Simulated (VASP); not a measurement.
# YAgS2 (P1) in VASP: single point with PBEsol

Aim: the single point of YAgS2 with PBEsol.

Program: VASP 6.6.1. These are calculated values, not measurements. Logs are shortened: lines on timing, memory, paths and dates and some standing lists are left out, and cuts for length are marked.

## (1) The cell of the first run

The typed cell holds 16 atoms: a = 7.810 Å, b = 7.810 Å, c = 5.387 Å, α = 90.00°, β = 90.00°, γ = 90.00°.

## (2) Single point, PBEsol

INCAR

```
SYSTEM = YAgS2
PREC     = Accurate       ! precision mode
ENCUT    = 520            ! plane-wave cutoff, eV
EDIFF    = 1E-7           ! SCF threshold, eV
ISMEAR   = -1             ! smearing method
SIGMA    = 0.039          ! smearing width, eV
LREAL    = Auto         
LASPH    = .TRUE.         ! aspherical terms in the spheres
NELM     = 60             ! most SCF steps
ALGO     = Normal         ! electronic algorithm
ISIF     = 2              ! what is computed and relaxed
LWAVE    = .FALSE.        ! write WAVECAR
LCHARG   = .TRUE.         ! write CHGCAR
GGA      = PS             ! functional
LELF     = .TRUE.         ! ELF
LVHAR    = .TRUE.       
NBANDS   = 82             ! bands
```

KPOINTS

```
regular mesh
0
G
  2 2 2
  0 0 0
```

POSCAR

```
YAgS2
1.0
    7.8098990000      0.0000000000      0.0000000000
    0.0000000000      7.8098990000      0.0000000000
    0.0000000000      0.0000000000      5.3871690000
Ag S Y
4 8 4
Direct
   -0.0113963061      0.0077312139      0.0009802922
   -0.0057254262      0.5061765844      0.0031933284
    0.4946042196     -0.0022892742      0.0067566100
    0.4972157771      0.4953624880     -0.0024959306
    0.0101084534     -0.0004518624      0.4600713287
    0.2350604022      0.2671690120     -0.0038472897
    0.0069148141      0.4972840238      0.5045631574
    0.2436528308      0.7431344503      0.0136769424
    0.5119178878     -0.0016287022      0.4833291846
    0.7366986436      0.2326167086     -0.0075243602
    0.4977215454      0.5163995079      0.4886739213
    0.7464803322      0.7442115449     -0.0055996016
    0.2665238052      0.2511661162      0.5082350303
    0.2549149483      0.7548894038      0.4982024882
    0.7542089853      0.2528135127      0.5146562137
    0.7602505487      0.7586593629      0.4828341194
```

Potentials or basis: VASP PAW PBE potentials, release 64 (Ag, S, Y_sv).

Started as:

```sh
> cat potpaw_PBE.64/Ag/POTCAR potpaw_PBE.64/S/POTCAR potpaw_PBE.64/Y_sv/POTCAR > POTCAR
> mpirun -np 1 vasp_std > vasp.out
```

OUTCAR:

```text
SYSTEM = YAgS2
   PREC = Accurate
   ENCUT = 520
   EDIFF = 1E-7
   ISMEAR = -1
   LREAL = Auto
   LASPH = .TRUE.
   NELM = 60
   ISIF = 2
   GGA = PS

 ion  position               nearest neighbor table
   1  0.989  0.008  0.001-   5 2.48  10 2.64   6 2.79  12 2.80   8 2.87   5 2.92  16 3.70  15 3.73
                            15 3.83  16 3.84  13 3.92  14 3.92  14 3.94  13 3.97
   2  0.994  0.506  0.003-   6 2.65  12 2.68   8 2.69   7 2.69   7 2.70  10 2.94  16 3.73  15 3.79
                            15 3.88  14 3.88  16 3.88  14 3.91  13 3.95
   3  0.495  0.998  0.007-   9 2.57  10 2.64  12 2.79   8 2.79   9 2.82   6 2.92  14 3.76  13 3.78
                            16 3.79  13 3.79  14 3.82  15 3.89  15 3.95  16 3.97
   4  0.497  0.495  0.998-  11 2.65   6 2.71  11 2.75  12 2.75   8 2.77  10 2.78  13 3.72  15 3.79
                            13 3.80  14 3.86  14 3.87  16 3.91  15 3.92
   5  0.010  1.000  0.460-   1 2.48  14 2.71  16 2.71  13 2.82  15 2.83   1 2.92
   6  0.235  0.267  0.996-  13 2.64   2 2.65   4 2.71  13 2.77   1 2.79   3 2.92
   7  0.007  0.497  0.505-   2 2.69   2 2.70  15 2.75  14 2.79  13 2.79  16 2.81
   8  0.244  0.743  0.014-  14 2.61   2 2.69   4 2.77  14 2.78   3 2.79   1 2.87
   9  0.512  0.998  0.483-   3 2.57  16 2.70  15 2.75  13 2.75  14 2.77   3 2.82
  10  0.737  0.233  0.992-  15 2.58   3 2.64   1 2.64   4 2.78  15 2.82   2 2.94
  11  0.498  0.516  0.489-   4 2.65  14 2.66   4 2.75  13 2.75  16 2.79  15 2.88
  12  0.746  0.744  0.994-  16 2.64   2 2.68   4 2.75  16 2.76   3 2.79   1 2.80
  13  0.267  0.251  0.508-   6 2.64  11 2.75   9 2.75   6 2.77   7 2.79   5 2.82   4 3.72   3 3.78
                             3 3.79   4 3.80  15 3.81  14 3.88   1 3.92  14 3.94   2 3.95   1 3.97
  14  0.255  0.755  0.498-   8 2.61  11 2.66   5 2.71   9 2.77   8 2.78   7 2.79   3 3.76   3 3.82
                             4 3.86  16 3.86   4 3.87   2 3.88  13 3.88   2 3.91   1 3.92  13 3.94
  15  0.754  0.253  0.515-  10 2.58   7 2.75   9 2.75  10 2.82   5 2.83  11 2.88   1 3.73   2 3.79
                             4 3.79  13 3.81   1 3.83  16 3.86   2 3.88   3 3.89   4 3.92   3 3.95
  16  0.760  0.759  0.483-  12 2.64   9 2.70   5 2.71  12 2.76  11 2.79   7 2.81   1 3.70   2 3.73
                             3 3.79   1 3.84  15 3.86  14 3.86   2 3.88   4 3.91  14 3.95  15 3.95

  LATTYP: Found a simple tetragonal cell.
 ALAT       =     7.8098990000
 C/A-ratio  =     0.6897872815

  Lattice vectors:

 A1 = (   7.8098990000,   0.0000000000,   0.0000000000)
 A2 = (   0.0000000000,   7.8098990000,   0.0000000000)
 A3 = (   0.0000000000,   0.0000000000,   5.3871690000)

Analysis of symmetry for initial positions (statically):
=====================================================================
 Subroutine PRICEL returns:
 Original cell was already a primitive cell.

 Routine SETGRP: Setting up the symmetry group for a
 simple tetragonal supercell.

 Subroutine GETGRP returns: Found  1 space group operations
 (whereof  1 operations were pure point group operations)
 out of a pool of 16 trial point group operations.

The static configuration has the point symmetry C_1 .

Analysis of symmetry for dynamics (positions and initial velocities):
=====================================================================
 Subroutine PRICEL returns:
 Original cell was already a primitive cell.

 Routine SETGRP: Setting up the symmetry group for a
 simple tetragonal supercell.

 Subroutine GETGRP returns: Found  1 space group operations
 (whereof  1 operations were pure point group operations)
 out of a pool of 16 trial point group operations.

The dynamic configuration has the point symmetry C_1 .

 Subroutine INISYM returns: Found  1 space group operations
 (whereof  1 operations are pure point group operations),
 and found     1 'primitive' translations

----------------------------------------------------------------------------------------

                                     Primitive cell

  volume of cell :     328.5878

  direct lattice vectors                    reciprocal lattice vectors
     7.809899000  0.000000000  0.000000000     0.128042629  0.000000000  0.000000000
     0.000000000  7.809899000  0.000000000     0.000000000  0.128042629  0.000000000
     0.000000000  0.000000000  5.387169000     0.000000000  0.000000000  0.185626254

  length of vectors
     7.809899000  7.809899000  5.387169000     0.128042629  0.128042629  0.185626254

  position of ions in fractional coordinates (direct lattice)
     0.988603694  0.007731214  0.000980292
     0.994274574  0.506176584  0.003193328
     0.494604220  0.997710726  0.006756610
     0.497215777  0.495362488  0.997504069
     0.010108453  0.999548138  0.460071329
     0.235060402  0.267169012  0.996152710
[... 8 lines left out ...]
     0.754208985  0.252813513  0.514656214
     0.760250549  0.758659363  0.482834119

  ion indices of the primitive-cell ions
   primitive index   ion index
                 1           1
                 2           2
                 3           3
                 4           4
                 5           5
                 6           6
[... 8 lines left out ...]
                15          15
                16          16

----------------------------------------------------------------------------------------

 KPOINTS: regular mesh

Automatic generation of k-mesh.
 Grid dimensions read from file:
 generate k-points for:    2    2    2

 Generating k-lattice:

  Cartesian coordinates                     Fractional coordinates (reciprocal lattice)
     0.064021314  0.000000000  0.000000000     0.500000000  0.000000000  0.000000000
     0.000000000  0.064021314  0.000000000     0.000000000  0.500000000  0.000000000
     0.000000000  0.000000000  0.092813127     0.000000000  0.000000000  0.500000000

  Length of vectors
     0.064021314  0.064021314  0.092813127

  Shift w.r.t. Gamma in fractional coordinates (k-lattice)
     0.000000000  0.000000000  0.000000000

 Subroutine IBZKPT returns following result:
 ===========================================

 Found      8 irreducible k-points:

 Following reciprocal coordinates:
            Coordinates               Weight
  0.000000  0.000000  0.000000      1.000000
  0.500000  0.000000  0.000000      1.000000
  0.000000  0.500000  0.000000      1.000000
  0.500000  0.500000  0.000000      1.000000
  0.000000  0.000000  0.500000      1.000000
  0.500000  0.000000  0.500000      1.000000
  0.000000  0.500000  0.500000      1.000000
  0.500000  0.500000  0.500000      1.000000
   k-points           NKPTS =      8   k-points in BZ     NKDIM =      8   number of bands    NBANDS=     82
   number of dos      NEDOS =    301   number of ions     NIONS =     16
   total plane-waves  NPLWV = 144000
   dimension x,y,z NGX =    60 NGY =   60 NGZ =   40
   dimension x,y,z NGXF=   120 NGYF=  120 NGZF=   80
   ions per type =               4   8   4
   NGX,Y,Z   is equivalent  to a cutoff of  12.77, 12.77, 12.34 a.u.
   NGXF,Y,Z  is equivalent  to a cutoff of  25.54, 25.54, 24.69 a.u.
 SYSTEM =  YAgS2
   PREC   = accura    normal or accurate (medium, high low for compatibility)
   ISTART =      0    job   : 0-new  1-cont  2-samecut
   ICHARG =      2    charge: 1-file 2-atom 10-const
   ISPIN  =      1    spin polarized calculation?
   LNONCOLLINEAR =      F non collinear calculations
   LSORBIT =      F    spin-orbit coupling
   LASPH  =      T    aspherical Exc in radial PAW
   ENCUT  =  520.0 eV  38.22 Ry    6.18 a.u.  14.52 14.52 10.02*2*pi/ulx,y,z
   NELM   =     60;   NELMIN=  2; NELMDL= -5     # of ELM steps
   EDIFF  = 0.1E-06   stopping-criterion for ELM
   LREAL  =      T    real-space projection
   EDIFFG = 0.1E-05   stopping-criterion for IOM
   NSW    =      0    number of steps for IOM
   IBRION =     -1    ionic relax: 0-MD 1-quasi-New 2-CG
   NFREE  =      0    steps in history (QN), initial steepest desc. (CG)
   ISIF   =      2    stress and relaxation
   ISYM   =      2    0-nonsym 1-usesym 2-fastsym
   POTIM  = 0.5000    time-step for ionic-motion
   TEBEG  =    0.0;   TEEND  =   0.0 temperature during run
   PSTRESS=    0.0 pullay stress
   NELECT =     136.0000    total number of electrons
   NUPDOWN=      -1.0000    fix difference up-down
   EMIN   =  10.00;   EMAX   =-10.00  energy-range for DOS
   EFERMI =   0.00;   METHOD = LEGACY
   ISMEAR =    -1;   SIGMA  =   0.04  broadening in eV -4-tet -1-fermi 0-gaus
   EFERMI_NEDOS =   21; number of points for ismear=-14 and -15
   IALGO  =     38    algorithm
   IMIX   =      4    mixing-type and parameters
     AMIX     =   0.40;   BMIX     =  1.00
     AMIX_MAG =   1.60;   BMIX_MAG =  1.00
  volume/ion in A,a.u.               =      20.54       138.59
  Fermi-wavevector in a.u.,A,eV,Ry     =   1.220030  2.305523 20.251921  1.488474
  Thomas-Fermi vector in A             =   2.355262
   LORBIT       =      0    0 simple, 1 ext, 2 COOP (PROOUT), +10 PAW based schemes
   GGA     = PS    functional components
   LHFCALC =     F    Hartree Fock is set to
   AEXX    =    0.0000 exact exchange contribution
   IVDW    =     0    specifies the selected vdW correction
   LEPSILON=     F    determine dielectric tensor
   LRPA    =     F    only Hartree local field effects (RPA)
 non-spin polarized calculation
  energy-cutoff  :      520.00
  volume of cell :      328.59
 maximum number of plane-waves:      8900
 NGX is ok and might be reduce to    60
   NGX = 29   NGY = 29   NGZ = 21

 number of electron     135.9999996 magnetization

 Free energy of the ion-electron system (eV)
  ---------------------------------------------------
  ext. energy  EPLUGINS =         0.00000000
  ---------------------------------------------------
  free energy    TOTEN  =       -95.27023058 eV

  energy without entropy =      -95.23229911  energy(sigma->0) =      -95.25126485

 E-fermi :   5.9314     XC(G=0): -10.5895

 val. band max:        5.9076600490   @ k =   0.0000   0.0000   0.5000
 cond. band min:       5.9412353937   @ k =   0.0000   0.0000   0.0000
 fundamental gap:      0.0335753447
 Fermi energy:         5.9313820665

 k-point     1 :       0.0000    0.0000    0.0000
  band No.  band energies     occupation
      1     -37.5424      2.00000
      2     -37.5079      2.00000
      3     -37.4314      2.00000
      4     -37.3460      2.00000
      5     -17.7079      2.00000
      6     -17.6902      2.00000
[... 72 lines left out ...]
     79       8.1842      0.00000
     80       8.2477      0.00000

 k-point     2 :       0.5000    0.0000    0.0000
  band No.  band energies     occupation
      1     -37.5419      2.00000
      2     -37.5084      2.00000
      3     -37.4312      2.00000
      4     -37.3462      2.00000
      5     -17.6754      2.00000
      6     -17.6403      2.00000
[... 72 lines left out ...]
     79       8.3391      0.00000
     80       8.4394      0.00000
[... 413 lines left out ...]
     79       9.1853      0.00000
     80       9.2012      0.00000

 k-point     8 :       0.5000    0.5000    0.5000
  band No.  band energies     occupation
      1     -37.5416      2.00000
      2     -37.5081      2.00000
      3     -37.4311      2.00000
      4     -37.3461      2.00000
      5     -17.6313      2.00000
      6     -17.6141      2.00000
[... 72 lines left out ...]
     79       8.5193      0.00000
     80       8.5587      0.00000
 [bands above 80 left out]

------------------------ aborting loop because EDIFF is reached ----------------------------------------

  FORCE on cell =-STRESS in cart. coord.  units (eV):
  Direction    XX          YY          ZZ          XY          YZ          ZX
  --------------------------------------------------------------------------------------
  -------------------------------------------------------------------------------------
  Total       -2.0856058     -2.1364637     -1.3157856     -0.2620426      0.0612042      0.1721683
  in kB      -10.1693075    -10.4172877     -6.4157034     -1.2777061      0.2984283      0.8394841
  external PRESSURE =      -9.0007662 kB  Pullay stress =       0.0000000 kB

 VOLUME and BASIS-vectors are now :
 -----------------------------------------------------------------------------
  energy-cutoff  :      520.00
  volume of cell :      328.59
      direct lattice vectors                 reciprocal lattice vectors
     7.809899000  0.000000000  0.000000000     0.128042629  0.000000000  0.000000000
     0.000000000  7.809899000  0.000000000     0.000000000  0.128042629  0.000000000
     0.000000000  0.000000000  5.387169000     0.000000000  0.000000000  0.185626254

 POSITION                                       TOTAL-FORCE (eV/Angst)
 -----------------------------------------------------------------------------------
      7.72090      0.06038      0.00528        -0.024862     -0.100212     -0.565913
      7.76518      3.95319      0.01720        -0.161658      0.048344      0.026893
      3.86281      7.79202      0.03640        -0.273412     -0.132107     -0.233983
      3.88321      3.86873      5.37372        -0.071466     -0.049650     -0.133045
      0.07895      7.80637      2.47848        -0.070964      0.405935      0.889902
      1.83580      2.08656      5.36644         0.032278     -0.189461      0.114077
[... 8 lines left out ...]
      5.89030      1.97445      2.77254         0.407938      0.382666     -0.348290
      5.93748      5.92505      2.60111         0.184433     -0.316743      0.209805
 -----------------------------------------------------------------------------------
    total drift:                               -0.001379     -0.001626      0.004294

  FREE ENERGIE OF THE ION-ELECTRON SYSTEM (eV)
  ---------------------------------------------------
  free  energy   TOTEN  =       -95.2702305831 eV

  energy  without entropy=      -95.2322991080  energy(sigma->0) =      -95.25126485
```

Run time: 9.2 min. Hardware: 1 thread of Oxide Virtual Turin-like, shared host; peak memory 0.4 GiB.

What came out:

```yaml
Free_energy: -95.2702 eV
Pressure: -0.9 GPa
Largest_force: 1.016 eV/Å
Band_gap_on_the_k_mesh: 0.01 eV (least direct gap 0.02 eV)
```

Forces in eV/Å, atoms in the order of the input:
```
Ag  -0.025 -0.100 -0.566
Ag  -0.162  0.048  0.027
Ag  -0.273 -0.132 -0.234
Ag  -0.071 -0.050 -0.133
S   -0.071  0.406  0.890
S    0.032 -0.189  0.114
S   -0.225  0.142 -0.077
S    0.120  0.333 -0.708
S   -0.390  0.292  0.407
S   -0.100  0.139  0.359
S    0.659 -0.761  0.140
S    0.013 -0.183 -0.367
Y   -0.106 -0.035 -0.177
Y    0.006  0.025  0.464
Y    0.408  0.383 -0.348
Y    0.184 -0.317  0.210
```

Stress tensor (GPa, compression positive):
```
-1.02 -0.13  0.08
-0.13 -1.04  0.03
 0.08  0.03 -0.64
```

Caveat: the k points lie up to 0.58 Å⁻¹ apart; the smearing spreads over this small gap; the atoms stand as in a frame of molecular dynamics; semilocal functionals underestimate gaps, and a narrow one can read as zero; the PAW data sets were made with another functional, which shifts forces and pressure a little. A k mesh can miss the band edges.

The gap in the log of VASP goes by the Fermi energy; the results here count the filled bands.